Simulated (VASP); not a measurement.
# C₂H₄O₂: harmonic vibrations of a molecule

C₂H₄O₂, molecule in box, 8 atoms in the cell. PBE, harmonic vibrations; PAW potentials C, O, H (PBE set).

## Input

INCAR.step1:
```
SYSTEM = H2CO
PREC = Accurate
ENCUT = 400
EDIFF = 1E-8
ISMEAR = 0
SIGMA = 0.01
ISYM = 0
LREAL = .False.
LASPH = .True.
NELM = 100
ALGO = Normal
LWAVE = .False.
LCHARG = .False.
IBRION = 2
NSW = 60
ISIF = 2
EDIFFG = -0.002
POTIM = 0.5
```

INCAR.step2, as INCAR.step1 but for:
```
- IBRION = 2
- NSW = 60
- ISIF = 2
- EDIFFG = -0.002
- POTIM = 0.5
+ IBRION = 5
+ NFREE = 2
+ POTIM = 0.015
+ NSW = 1
```

KPOINTS:
```
k-points
0
Gamma
  1 1 1
```

POSCAR.step1:
```
H2CO
1.0
   12.0000000000      0.0000000000      0.0000000000
    0.0000000000     13.0000000000      0.0000000000
    0.0000000000      0.0000000000     11.0000000000
C O H
2 2 4
Direct
    0.4765041700      0.5964884600      0.5161954500
    0.5020875000      0.4884500000      0.5535772700
    0.5921541700      0.4556423100      0.5808500000
    0.4100125000      0.4292576900      0.5535227300
    0.4399291700      0.5968269200      0.4253318200
    0.4150625000      0.6296346200      0.5780045500
    0.5524625000      0.6419730800      0.5172681800
    0.4334875000      0.3612576900      0.5784681800
```

Commands (each step's output is kept before the next begins):
```
cat potpaw_PBE.64/C/POTCAR potpaw_PBE.64/O/POTCAR potpaw_PBE.64/H/POTCAR > POTCAR
cp INCAR.step1 INCAR
cp POSCAR.step1 POSCAR
mpirun -np 4 vasp_gam > vasp.out
cp CONTCAR POSCAR
cp INCAR.step2 INCAR
mpirun -np 4 vasp_gam > vasp.out
```

## Result

- Vibrations (cm⁻¹; a negative value is imaginary): 3631, 3110, 3058, 2997, 1759, 1425, 1421, 1355, 1291, 1152, 1022, 957, 843, 652, 559, 530, 409, 58
- Zero-point energy (eV): 1.626
- Translations and rotations, which should read zero (cm⁻¹): -20, -9, -3, 3, 11, 13
- Vibrational entropy at 298 K (meV/K): 0.323
- Displaced cells: 48
- Ionic steps, all stages: 85
- Electronic steps, all stages: 1367

VASP 6.6.1 took 1708 s on 4 cores (Intel Xeon Platinum 8259CL @ 2.50GHz (Skylake/Cascade Lake)), a shared host.
